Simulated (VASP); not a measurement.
Computed with PBE GGA with D3 dispersion (zero damping), VASP's PBE PAW potentials (set 64) (plane waves; VASP).

The input files of a VASP run:

**POSCAR**
```
HfN
1.0
  0.0000000000   2.2057630961   2.2057630961
  2.2057630961   0.0000000000   2.2057630961
  2.2057630961   2.2057630961   0.0000000000
Hf N
1 1
Cartesian
  0.0000000000   0.0000000000   0.0000000000
  2.2057630961   2.2057630961   2.2057630961
```

INCAR:
```
SYSTEM = HfN
PREC = Accurate; ENCUT = 520; LREAL = .FALSE.
LASPH = .TRUE.
EDIFF = 1E-7; NELM = 100; ALGO = Normal
LMAXMIX = 6
ISMEAR = 1; SIGMA = 0.1
GGA = PE; IVDW = 11
ISIF = 2
LWAVE = .FALSE.; LCHARG = .FALSE.
```

### KPOINTS
```
Automatic
0
G
14 14 14
0 0 0
```

POTCAR, in this order: Hf_pv N (PBE.64 set). Program: vasp_std.

Unless said otherwise, spin-orbit coupling is left out, though it shifts the bands of the heavy elements here.

Task: Estimate the energy per atom (σ→0), dispersion energy, pressure, band gap (on the k-mesh).

Result: 
```json
{
 "energy per atom (σ→0)": "-11.152 eV/atom",
 "dispersion_energy": "-0.695 eV",
 "band gap (on the k-mesh)": "none (metal, semimetal or under 0.01 eV)",
 "pressure": "20.14 GPa"
}
```

### OSZICAR
```
...
DAV:   8    -0.216175044410E+02    0.92397E-02   -0.86893E-02  2686   0.275E+00    0.563E+00
DAV:   9    -0.216100237377E+02    0.74807E-02   -0.46485E-02  2694   0.149E+00    0.163E+00
DAV:  10    -0.216096136783E+02    0.41006E-03   -0.22624E-03  2668   0.419E-01    0.290E-01
DAV:  11    -0.216096206822E+02   -0.70039E-05   -0.18545E-04  2827   0.127E-01    0.801E-02
DAV:  12    -0.216096163443E+02    0.43380E-05   -0.14683E-05  2703   0.367E-02    0.263E-02
DAV:  13    -0.216096161629E+02    0.18130E-06   -0.55655E-07  2685   0.811E-03    0.120E-03
DAV:  14    -0.216096161779E+02   -0.14998E-07   -0.45565E-09  1447   0.717E-04
   1 F= -.22304380E+02 E0= -.22304249E+02  d E =-.394638E-03
```

The compound is HfN in the rock salt structure. This cell is one point of a volume scan, at 0.94 of the reference volume. The electron count is odd and the run is not spin-polarised, which forces a metal.
